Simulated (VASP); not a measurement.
Level of theory: PBE GGA, VASP's PBE PAW potentials (set 64) (plane waves; VASP).

VASP input:

INCAR:
```
! general
SYSTEM  = Pt
PREC    = Accurate
ENCUT   = 400
LREAL   = .FALSE.
LASPH   = .TRUE.   ! aspherical one-centre terms

! electronic loop
EDIFF   = 1E-8   ! SCF stop (eV)
NELM    = 100
ALGO    = Normal   ! blocked Davidson
LMAXMIX = 6   ! l cut-off of mixed one-centre charges

! smearing
ISMEAR  = 1
SIGMA   = 0.1   ! width (eV)

! functional
GGA     = PE

! ions
IBRION  = 1   ! quasi-Newton
NSW     = 30
ISIF    = 2   ! forces and stress, cell fixed
EDIFFG  = -0.001

! output
LWAVE   = .FALSE.
LCHARG  = .FALSE.
```

POSCAR:
```
Pt
1
    0.0000000000     2.0218733910     2.0218733910
    2.0218733910     0.0000000000     2.0218733910
    2.0218733910     2.0218733910     0.0000000000
Pt
1
Direct
  0.0000000000   0.0000000000   0.0000000000
```

File KPOINTS:
```
Automatic mesh
0
Gamma
14 14 14
0 0 0
```

POTCAR, in this order: Pt (PBE.64 set). Program: vasp_std.

What VASP printed:

OSZICAR:
```
       N       E                     dE             d eps       ncg     rms          rms(c)
DAV:   1     0.234200772066E+02    0.23420E+02   -0.46653E+03  2224   0.807E+02
DAV:   2    -0.621051613383E+01   -0.29631E+02   -0.28106E+02  1951   0.151E+02
DAV:   3    -0.645047788893E+01   -0.23996E+00   -0.23919E+00  2293   0.139E+01
DAV:   4    -0.645122815687E+01   -0.75027E-03   -0.75026E-03  2139   0.804E-01
DAV:   5    -0.645123359135E+01   -0.54345E-05   -0.54348E-05  2115   0.645E-02    0.980E+00
DAV:   6    -0.609905543948E+01    0.35218E+00   -0.10775E+00  1907   0.908E+00    0.520E+00
DAV:   7    -0.606989614132E+01    0.29159E-01   -0.12065E-01  2039   0.297E+00    0.236E+00
DAV:   8    -0.606716751718E+01    0.27286E-02   -0.29813E-03  2027   0.505E-01    0.432E-01
DAV:   9    -0.606705031846E+01    0.11720E-03   -0.51562E-05  1990   0.735E-02    0.205E-02
DAV:  10    -0.606705475619E+01   -0.44377E-05   -0.21647E-06  2163   0.153E-02    0.402E-03
DAV:  11    -0.606705478368E+01   -0.27482E-07   -0.62799E-08  2155   0.227E-03    0.132E-03
DAV:  12    -0.606705474294E+01    0.40733E-07   -0.30657E-09  1149   0.581E-04    0.427E-05
DAV:  13    -0.606705474545E+01   -0.25055E-08   -0.87553E-11  1002   0.896E-05
   1 F= -.60670547E+01 E0= -.60671796E+01  d E =-.606705E+01
```

OUTCAR:
```
------------------------ aborting loop because EDIFF is reached ----------------------------------------
  FORCE on cell =-STRESS in cart. coord.  units (eV):
  Direction    XX          YY          ZZ          XY          YZ          ZX
  --------------------------------------------------------------------------------------
  Total       -1.2799422     -1.2799422     -1.2799422      0.0000000      0.0000000      0.0000000
  in kB     -124.0535107   -124.0535107   -124.0535107      0.0000000      0.0000000      0.0000000
  external PRESSURE =    -124.0535107 kB  Pullay stress =       0.0000000 kB
  volume of cell :       16.53
      direct lattice vectors                 reciprocal lattice vectors
     0.000000000  2.021873391  2.021873391    -0.247295405  0.247295405  0.247295405
     2.021873391  0.000000000  2.021873391     0.247295405 -0.247295405  0.247295405
     2.021873391  2.021873391  0.000000000     0.247295405  0.247295405 -0.247295405
 POSITION                                       TOTAL-FORCE (eV/Angst)
 -----------------------------------------------------------------------------------
      0.00000      0.00000      0.00000         0.000000      0.000000      0.000000
 -----------------------------------------------------------------------------------
    total drift:                               -0.000000     -0.000000     -0.000000
  FREE ENERGIE OF THE ION-ELECTRON SYSTEM (eV)
  ---------------------------------------------------
  free  energy   TOTEN  =        -6.0670547454 eV

  energy  without entropy=       -6.0674293530  energy(sigma->0) =       -6.06717961

 reached required accuracy - stopping structural energy minimisation
```
(Selected blocks of OUTCAR.)

OUTCAR:
```
 val. band max:        9.5505930364   @ k =   0.5000   0.3571   0.0714

 cond. band min:       9.5648227187   @ k =   0.4286   0.1429   0.0000


 Fermi energy:         9.5552373469

 k-point     1 :       0.0000    0.0000    0.0000
  band No.  band energies     occupation
      1       0.3619      2.00000
      2       6.3194      2.00000
      3       6.3194      2.00000
      4       6.3194      2.00000
      5       8.1714      2.00000
      6       8.1714      2.00000
      7      24.4324      0.00000
      8      28.8881      0.00000
      9      28.8881      0.00000

 k-point     2 :       0.0714    0.0000    0.0000
  band No.  band energies     occupation
      1       0.5493      2.00000
      2       6.2436      2.00000
      3       6.3899      2.00000
      4       6.3899      2.00000
      5       8.1353      2.00000
      6       8.1353      2.00000
      7      24.6993      0.00000
      8      27.8639      0.00000
      9      29.1545      0.00000

 k-point     3 :       0.1429    0.0000    0.0000
  band No.  band energies     occupation
      1       1.0848      2.00000
      2       6.0705      2.00000
      3       6.5538      2.00000
      4       6.5538      2.00000
      5       8.0838      2.00000
      6       8.0838      2.00000
      7      25.2943      0.00000
      8      25.9533      0.00000
      9      29.9006      0.00000

 k-point     4 :       0.2143    0.0000    0.0000
  band No.  band energies     occupation
      1       1.8633      2.00000
      2       5.9648      2.00000
      3       6.6609      2.00000
      4       6.6609      2.00000
      5       8.1837      2.00000
      6       8.1837      2.00000
      7      23.5629      0.00000
      8      25.8992      0.00000
      9      30.8889      0.00000

 k-point     5 :       0.2857    0.0000    0.0000
  band No.  band energies     occupation
      1       2.6260      2.00000
      2       6.2322      2.00000
      3       6.5964      2.00000
...
```

Unless said otherwise, spin-orbit coupling is left out, though it shifts the bands of the heavy elements here.

The compound is Pt in the fcc structure. This cell is one point of a volume scan, at 1.06 of the reference volume. The start is the result of an earlier pass.
